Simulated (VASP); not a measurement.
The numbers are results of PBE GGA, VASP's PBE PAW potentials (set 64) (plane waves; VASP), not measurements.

A VASP calculation is set up with these files.

### INCAR
```
# general
SYSTEM =Cu36Mn less a layer
PREC   =Normal
ENCUT  =400   # plane-wave cut-off (eV)
LREAL  =Auto   # projection in real space or not
LASPH  =.True.   # aspherical one-centre terms
ISYM   =0

# electronic loop
EDIFF  =1E-5
NELM   =100   # most electronic steps
NELMIN =4
ALGO   =Fast
LMAXMIX=4

# smearing
ISMEAR =1
SIGMA  =0.1   # width (eV)

# functional
GGA    =PE   # PBE

# spin
ISPIN  =2   # spin-polarised
MAGMOM =27*0.0 3.0

# ions
IBRION =2
NSW    =60
ISIF   =2
EDIFFG =-0.03   # ionic stop

# output
LWAVE  =.False.
LCHARG =.False.
LORBIT =10
```

File KPOINTS:
```
kpoints
0
M
 2 2 1
```

POSCAR:
```
Cu36Mn less a layer
1.0
  7.7035817133   0.0000000000   0.0000000000
  3.8517908566   6.6714973659   0.0000000000
  0.0000000000   0.0000000000  20.3733409727
Cu Mn
27 1
Cart
  1.2839290016   0.7412767438   9.1383398533
  3.8517870049   0.7412767438   9.1383398533
  6.4196527117   0.7412767438   9.1383398533
  2.5678580032   2.9651069753   9.1383398533
  5.1357160065   2.9651069753   9.1383398533
  7.7035817133   2.9651069753   9.1383398533
  3.8517908566   5.1889438783   9.1383398533
  6.4196488599   5.1889438783   9.1383398533
  8.9875145667   5.1889438783   9.1383398533
 -0.0000000000   1.4825534876  11.2350011194
  2.5678580032   1.4825534876  11.2350011194
  5.1357237100   1.4825534876  11.2350011194
  1.2839328534   3.7063903906  11.2350011194
  3.8517908566   3.7063903906  11.2350011194
  6.4196565634   3.7063903906  11.2350011194
  2.5678618550   5.9302206221  11.2350011194
  5.1357198582   5.9302206221  11.2350011194
  7.7035855650   5.9302206221  11.2350011194
  0.0000000000   0.0000000000  13.3316420123
  2.5678580032   0.0000000000  13.3316420123
  5.1357237101   0.0000000000  13.3316420123
  1.2839290016   2.2238302315  13.3316420123
  3.8517870048   2.2238302315  13.3316420123
  6.4196527117   2.2238302315  13.3316420123
  2.5678618550   4.4476671344  13.3316420123
  5.1357198582   4.4476671344  13.3316420123
  7.7035855651   4.4476671344  13.3316420123
  5.1357160065   2.9651069753  15.0218551261
```

POTCAR, in this order: Cu Mn_pv (PBE.64 set). Program: vasp_std.

The run wrote:

### OSZICAR
```
...
RMM:  16    -0.997762668865E+02   -0.76272E-04   -0.37569E-06  2663   0.545E-03    0.187E-03
RMM:  17    -0.997762711624E+02   -0.42759E-05   -0.78215E-07  2501   0.379E-03
   8 F= -.99776271E+02 E0= -.99769431E+02  d E =-.425478E-02  mag=     3.6314
       N       E                     dE             d eps       ncg     rms          rms(c)
DAV:   1    -0.997567255215E+02    0.19541E-01   -0.20571E+00  5312   0.569E+00    0.596E-01
RMM:   2    -0.997735538923E+02   -0.16828E-01   -0.15769E-01  6097   0.166E+00    0.226E-01
RMM:   3    -0.997781198328E+02   -0.45659E-02   -0.46332E-02  7161   0.649E-01    0.175E-01
RMM:   4    -0.997780959329E+02    0.23900E-04   -0.23308E-03  5371   0.194E-01    0.130E-01
RMM:   5    -0.997781275076E+02   -0.31575E-04   -0.77980E-04  6432   0.952E-02    0.125E-01
RMM:   6    -0.997780974802E+02    0.30027E-04   -0.56800E-05  3507   0.270E-02    0.104E-01
RMM:   7    -0.997780813572E+02    0.16123E-04   -0.90671E-05  4564   0.429E-02    0.444E-02
RMM:   8    -0.997780984671E+02   -0.17110E-04   -0.89021E-05  4551   0.460E-02    0.235E-02
RMM:   9    -0.997781295339E+02   -0.31067E-04   -0.41140E-05  3217   0.265E-02    0.221E-02
RMM:  10    -0.997781597474E+02   -0.30213E-04   -0.11264E-05  2625   0.185E-02    0.169E-02
RMM:  11    -0.997782011444E+02   -0.41397E-04   -0.31607E-06  2601   0.969E-03    0.105E-02
RMM:  12    -0.997783019586E+02   -0.10081E-03   -0.42166E-06  2628   0.699E-03    0.438E-03
RMM:  13    -0.997783512783E+02   -0.49320E-04   -0.17256E-06  2607   0.631E-03    0.380E-03
RMM:  14    -0.997783707333E+02   -0.19455E-04   -0.59421E-07  2535   0.370E-03    0.270E-03
RMM:  15    -0.997784377353E+02   -0.67002E-04   -0.14438E-06  2592   0.334E-03    0.275E-03
RMM:  16    -0.997784898118E+02   -0.52077E-04   -0.17680E-06  2622   0.417E-03    0.175E-03
RMM:  17    -0.997784996666E+02   -0.98548E-05   -0.55467E-07  2128   0.292E-03
   9 F= -.99778500E+02 E0= -.99771858E+02  d E =-.648328E-02  mag=     3.6186
       N       E                     dE             d eps       ncg     rms          rms(c)
DAV:   1    -0.996898602940E+02    0.88630E-01   -0.82217E+00  5312   0.114E+01    0.121E+00
RMM:   2    -0.997599747426E+02   -0.70114E-01   -0.66003E-01  6224   0.336E+00    0.500E-01
RMM:   3    -0.997768738959E+02   -0.16899E-01   -0.17664E-01  6793   0.133E+00    0.364E-01
RMM:   4    -0.997767855153E+02    0.88381E-04   -0.11074E-02  5193   0.457E-01    0.261E-01
RMM:   5    -0.997770014831E+02   -0.21597E-03   -0.39018E-03  6582   0.217E-01    0.249E-01
RMM:   6    -0.997769466480E+02    0.54835E-04   -0.37124E-04  6098   0.600E-02    0.222E-01
RMM:   7    -0.997769414750E+02    0.51730E-05   -0.23357E-04  4646   0.677E-02    0.129E-01
RMM:   8    -0.997769860927E+02   -0.44618E-04   -0.45865E-04  5244   0.942E-02    0.671E-02
RMM:   9    -0.997770556660E+02   -0.69573E-04   -0.22548E-04  5359   0.570E-02    0.605E-02
RMM:  10    -0.997771358347E+02   -0.80169E-04   -0.35792E-05  3194   0.285E-02    0.445E-02
RMM:  11    -0.997772277629E+02   -0.91928E-04   -0.15732E-05  2649   0.210E-02    0.281E-02
RMM:  12    -0.997774919559E+02   -0.26419E-03   -0.24492E-05  2742   0.181E-02    0.972E-03
RMM:  13    -0.997776379348E+02   -0.14598E-03   -0.80790E-06  2646   0.160E-02    0.609E-03
RMM:  14    -0.997777387800E+02   -0.10085E-03   -0.25148E-06  2631   0.686E-03    0.629E-03
RMM:  15    -0.997778972143E+02   -0.15843E-03   -0.26882E-06  2637   0.598E-03    0.458E-03
RMM:  16    -0.997780767724E+02   -0.17956E-03   -0.44560E-06  2664   0.567E-03    0.432E-03
RMM:  17    -0.997781499908E+02   -0.73218E-04   -0.23098E-06  2637   0.540E-03    0.443E-03
RMM:  18    -0.997781982309E+02   -0.48240E-04   -0.25620E-06  2634   0.510E-03    0.325E-03
RMM:  19    -0.997781968452E+02    0.13857E-05   -0.15966E-06  2609   0.457E-03
  10 F= -.99778197E+02 E0= -.99771929E+02  d E =-.618046E-02  mag=     3.5978
       N       E                     dE             d eps       ncg     rms          rms(c)
DAV:   1    -0.997540520254E+02    0.24146E-01   -0.24249E+00  5312   0.617E+00    0.647E-01
RMM:   2    -0.997728278423E+02   -0.18776E-01   -0.17778E-01  6011   0.176E+00    0.249E-01
RMM:   3    -0.997783447409E+02   -0.55169E-02   -0.57256E-02  7202   0.738E-01    0.196E-01
RMM:   4    -0.997783293650E+02    0.15376E-04   -0.29422E-03  5606   0.212E-01    0.141E-01
RMM:   5    -0.997783698211E+02   -0.40456E-04   -0.84004E-04  6345   0.999E-02    0.134E-01
RMM:   6    -0.997783929107E+02   -0.23090E-04   -0.75742E-05  3686   0.300E-02    0.104E-01
RMM:   7    -0.997785002329E+02   -0.10732E-03   -0.16619E-04  4682   0.574E-02    0.367E-02
RMM:   8    -0.997785662574E+02   -0.66024E-04   -0.96483E-05  4433   0.524E-02    0.199E-02
RMM:   9    -0.997786207746E+02   -0.54517E-04   -0.40006E-05  3224   0.261E-02    0.183E-02
RMM:  10    -0.997786695363E+02   -0.48762E-04   -0.10628E-05  2616   0.175E-02    0.131E-02
RMM:  11    -0.997787345595E+02   -0.65023E-04   -0.31617E-06  2595   0.930E-03    0.804E-03
RMM:  12    -0.997788805262E+02   -0.14597E-03   -0.42982E-06  2616   0.733E-03    0.420E-03
RMM:  13    -0.997789416486E+02   -0.61122E-04   -0.17150E-06  2578   0.653E-03    0.287E-03
RMM:  14    -0.997789843407E+02   -0.42692E-04   -0.74102E-07  2535   0.347E-03    0.228E-03
RMM:  15    -0.997790701126E+02   -0.85772E-04   -0.14109E-06  2572   0.360E-03    0.211E-03
RMM:  16    -0.997791328334E+02   -0.62721E-04   -0.16020E-06  2570   0.395E-03    0.127E-03
RMM:  17    -0.997791440805E+02   -0.11247E-04   -0.45300E-07  2275   0.292E-03    0.131E-03
RMM:  18    -0.997791519338E+02   -0.78534E-05   -0.29870E-07  1885   0.223E-03
  11 F= -.99779152E+02 E0= -.99772710E+02  d E =-.713555E-02  mag=     3.6049
       N       E                     dE             d eps       ncg     rms          rms(c)
DAV:   1    -0.997762469280E+02    0.28972E-02   -0.55896E-01  5088   0.253E+00    0.219E-01
RMM:   2    -0.997790191126E+02   -0.27722E-02   -0.27001E-02  6117   0.745E-01    0.926E-02
RMM:   3    -0.997797784446E+02   -0.75933E-03   -0.82165E-03  7039   0.286E-01    0.771E-02
RMM:   4    -0.997797628714E+02    0.15573E-04   -0.49884E-04  5908   0.843E-02    0.539E-02
RMM:   5    -0.997797601978E+02    0.26736E-05   -0.11722E-04  4100   0.352E-02    0.508E-02
RMM:   6    -0.997797604044E+02   -0.20664E-06   -0.14848E-05  2683   0.193E-02
  12 F= -.99779760E+02 E0= -.99773475E+02  d E =-.608471E-03  mag=     3.6054
       N       E                     dE             d eps       ncg     rms          rms(c)
DAV:   1    -0.997760789392E+02    0.36813E-02   -0.60631E-01  5136   0.265E+00    0.226E-01
RMM:   2    -0.997792998929E+02   -0.32210E-02   -0.32149E-02  6556   0.783E-01    0.107E-01
RMM:   3    -0.997799234488E+02   -0.62356E-03   -0.75930E-03  6243   0.281E-01    0.827E-02
RMM:   4    -0.997799040909E+02    0.19358E-04   -0.66569E-04  5472   0.107E-01    0.554E-02
RMM:   5    -0.997799126448E+02   -0.85539E-05   -0.19042E-04  4966   0.454E-02    0.513E-02
RMM:   6    -0.997799330895E+02   -0.20445E-04   -0.16566E-05  2710   0.184E-02    0.394E-02
RMM:   7    -0.997800199287E+02   -0.86839E-04   -0.49609E-05  3531   0.330E-02    0.196E-02
RMM:   8    -0.997800561420E+02   -0.36213E-04   -0.27618E-05  2695   0.280E-02    0.122E-02
RMM:   9    -0.997800764269E+02   -0.20285E-04   -0.84305E-06  2577   0.149E-02    0.103E-02
RMM:  10    -0.997800872515E+02   -0.10825E-04   -0.30195E-06  2542   0.919E-03    0.933E-03
RMM:  11    -0.997801221626E+02   -0.34911E-04   -0.99013E-07  2530   0.547E-03    0.494E-03
RMM:  12    -0.997801918217E+02   -0.69659E-04   -0.16682E-06  2567   0.386E-03    0.281E-03
RMM:  13    -0.997802118647E+02   -0.20043E-04   -0.59979E-07  2543   0.433E-03    0.207E-03
RMM:  14    -0.997802307169E+02   -0.18852E-04   -0.18418E-07  1306   0.191E-03    0.188E-03
RMM:  15    -0.997802670820E+02   -0.36365E-04   -0.53053E-07  2185   0.231E-03    0.129E-03
RMM:  16    -0.997802911643E+02   -0.24082E-04   -0.53498E-07  1840   0.217E-03    0.103E-03
RMM:  17    -0.997802972647E+02   -0.61004E-05   -0.25470E-07  1834   0.211E-03
  13 F= -.99780297E+02 E0= -.99774161E+02  d E =-.114533E-02  mag=     3.6084
```

**OUTCAR**
```
------------------------ aborting loop because EDIFF is reached ----------------------------------------
  FORCE on cell =-STRESS in cart. coord.  units (eV):
  Direction    XX          YY          ZZ          XY          YZ          ZX
  --------------------------------------------------------------------------------------
  Total      -11.8240630    -11.8379180     -1.6334573      0.0119943      0.0027356      0.0047353
  in kB      -18.0925196    -18.1137197     -2.4994249      0.0183530      0.0041859      0.0072458
  external PRESSURE =     -12.9018881 kB  Pullay stress =       0.0000000 kB
  volume of cell :     1047.08
      direct lattice vectors                 reciprocal lattice vectors
     7.703581713  0.000000000  0.000000000     0.129809748 -0.074945694  0.000000000
     3.851790857  6.671497366  0.000000000     0.000000000  0.149891388  0.000000000
     0.000000000  0.000000000 20.373340973     0.000000000  0.000000000  0.049083751
 POSITION                                       TOTAL-FORCE (eV/Angst)
 -----------------------------------------------------------------------------------
      1.28488      0.74182      9.13417         0.000194      0.000112     -0.000215
      3.84668      0.73193      9.14063         0.001824     -0.000150     -0.002050
      6.42409      0.73254      9.14061        -0.001294      0.000609     -0.001860
      2.55721      2.96536      9.14063         0.000782      0.001656     -0.002050
      5.13594      2.96523      9.10277         0.000182      0.000105     -0.022928
      7.71445      2.96670      9.14073        -0.000259      0.001873     -0.001837
      3.84644      5.19716      9.14061        -0.000119     -0.001426     -0.001858
      6.42646      5.19756      9.14073         0.001491     -0.001160     -0.001837
      8.98749      5.18893      9.17615        -0.000369     -0.000214      0.013954
      7.70834      1.48067     11.21581         0.002996     -0.002780      0.000289
      2.56382      1.48022     11.21624        -0.003402     -0.001966     -0.001525
      5.13524      1.48277     11.19017         0.001146      0.005540      0.001080
      8.98778      3.70845     11.26060        -0.000483     -0.003221      0.002538
      3.85174      3.70586     11.19017         0.005372     -0.001777      0.001079
      6.42029      3.70676     11.19080        -0.005698     -0.003289     -0.000696
     10.26929      5.92898     11.26009         0.003802      0.002195      0.003246
      5.13647      5.93529     11.21581        -0.000908      0.003983      0.000289
      7.70550      5.92942     11.26060        -0.003033      0.001194      0.002540
      0.00339      0.00196     13.32589        -0.001506     -0.000870      0.011112
      2.56571      0.00185     13.32724        -0.000423     -0.000595      0.012634
      5.13500      0.01320     13.35339         0.000276      0.001866      0.006938
      1.28446      2.22104     13.32724        -0.000727     -0.000071      0.012635
      3.82643      2.20919     13.28013        -0.018632     -0.010759     -0.014663
      6.44484      2.20801     13.28033         0.019846     -0.013667     -0.016190
      2.57893      4.44044     13.35339         0.001752     -0.000691      0.006940
      5.13461      4.47739     13.28033        -0.001912      0.024022     -0.016191
      7.68946      4.43951     13.35328        -0.000526     -0.000302      0.008086
      5.13525      2.96483     15.22818        -0.000371     -0.000215      0.000540
 -----------------------------------------------------------------------------------
    total drift:                               -0.020182     -0.011653      0.055631
  FREE ENERGIE OF THE ION-ELECTRON SYSTEM (eV)
  ---------------------------------------------------
  free  energy   TOTEN  =       -99.7802972647 eV

  energy  without entropy=      -99.7618891033  energy(sigma->0) =      -99.77416121

 total charge

# of ion       s       p       d       tot
------------------------------------------
    1        0.457   0.292   9.176   9.924
    2        0.450   0.289   9.182   9.921
    3        0.450   0.289   9.182   9.921
    4        0.450   0.289   9.182   9.921
    5        0.453   0.275   9.191   9.918
    6        0.450   0.289   9.182   9.921
    7        0.450   0.289   9.182   9.921
    8        0.450   0.289   9.182   9.921
    9        0.451   0.295   9.177   9.923
   10        0.442   0.361   9.185   9.988
   11        0.442   0.362   9.185   9.988
   12        0.436   0.361   9.184   9.981
   13        0.436   0.358   9.184   9.978
   14        0.436   0.361   9.184   9.981
   15        0.436   0.361   9.184   9.981
   16        0.436   0.358   9.184   9.978
   17        0.442   0.361   9.185   9.988
   18        0.436   0.358   9.184   9.978
   19        0.451   0.290   9.184   9.924
   20        0.451   0.290   9.184   9.924
   21        0.441   0.285   9.184   9.910
   22        0.451   0.290   9.184   9.924
   23        0.466   0.356   9.151   9.973
   24        0.466   0.356   9.151   9.972
   25        0.441   0.285   9.184   9.910
   26        0.466   0.356   9.151   9.972
   27        0.441   0.286   9.184   9.910
   28        0.361   6.080   4.920  11.361
--------------------------------------------------
tot         12.438  14.711 252.767 279.916

 magnetization (x)

# of ion       s       p       d       tot
------------------------------------------
    1       -0.003  -0.007  -0.007  -0.017
    2       -0.005  -0.008  -0.015  -0.027
    3       -0.005  -0.008  -0.015  -0.027
    4       -0.005  -0.008  -0.015  -0.027
    5       -0.003  -0.006  -0.019  -0.028
    6       -0.005  -0.008  -0.015  -0.027
    7       -0.005  -0.008  -0.015  -0.027
    8       -0.005  -0.008  -0.015  -0.027
    9       -0.003  -0.012  -0.014  -0.029
   10       -0.007  -0.007  -0.017  -0.030
   11       -0.007  -0.007  -0.017  -0.030
   12       -0.008  -0.009  -0.016  -0.032
   13       -0.005  -0.012  -0.014  -0.030
   14       -0.008  -0.009  -0.016  -0.032
   15       -0.008  -0.009  -0.016  -0.032
   16       -0.005  -0.012  -0.014  -0.030
   17       -0.007  -0.007  -0.017  -0.030
   18       -0.005  -0.012  -0.014  -0.030
   19       -0.004  -0.013  -0.013  -0.030
   20       -0.004  -0.013  -0.013  -0.030
   21       -0.005  -0.015  -0.015  -0.034
...
```
(Selected blocks of OUTCAR.)

### CONTCAR
```
Cu36Mn less a layer
   1.00000000000000
     7.7035817133000002    0.0000000000000000    0.0000000000000000
     3.8517908566000001    6.6714973658999996    0.0000000000000000
     0.0000000000000000    0.0000000000000000   20.3733409726999994
  Cu              Mn
    27     1
Direct
     0.1111930410991107    0.1111930490399072    0.4483391462787160
     0.4444815610366100    0.1097105338881826    0.4486561855931970
     0.7790088563219618    0.1098011102603831    0.4486554438755271
     0.1097105289025514    0.4444815490569629    0.4486561852369123
     0.4444631500550705    0.4444631812274513    0.4467979760644383
     0.7790692466932392    0.4446828870070203    0.4486614076452041
     0.1098010636943514    0.7790088899804171    0.4486554382797407
     0.4446828976177267    0.7790692435258720    0.4486614020837796
     0.7777755609710907    0.7777756012505689    0.4504000313823588
     0.8896481301042706    0.2219400335254943    0.5505139046627188
     0.2218726516892652    0.2218727278166255    0.5505351818649633
     0.5554766486154633    0.2222550336434267    0.5492553137356464
     0.8887682623670867    0.5558651513340817    0.5527124282860959
     0.2222549974842959    0.5554766563056289    0.5492553296369516
     0.5556107478762942    0.5556107739577290    0.5492864788093601
     0.8887024798589703    0.8887025207673661    0.5526875292814389
     0.2219399819291787    0.8896481597948169    0.5505139126505718
     0.5558651514259398    0.8887682646006282    0.5527124131657591
     0.0002931923725322    0.0002931903837608    0.6540846905228240
     0.3329151163597510    0.0002774767325212    0.6541509751318937
     0.6655840887544199    0.0019783020205065    0.6554344282603115
     0.0002774554603980    0.3329151796201862    0.6541509706652313
     0.3311386712471847    0.3311386898054259    0.6518386997163124
     0.6711215864656829    0.3309620302383958    0.6518484038479138
     0.0019783727862257    0.6655840470309334    0.6554344147332055
     0.3309620429962699    0.6711215270339430    0.6518484431563504
     0.6654449763013282    0.6654449624881739    0.6554289227145780
     0.4444035395137277    0.4444032276635878    0.7474563427180074
```

The cell holds a wide vacuum, so values per volume refer to the whole cell. Only the Mn atom was given a starting moment; the Cu atoms started at zero.

The cell is a thin slab with vacuum, built from Cu (fcc): three Cu layers with a Mn adatom in an fcc hollow site of the close-packed face.
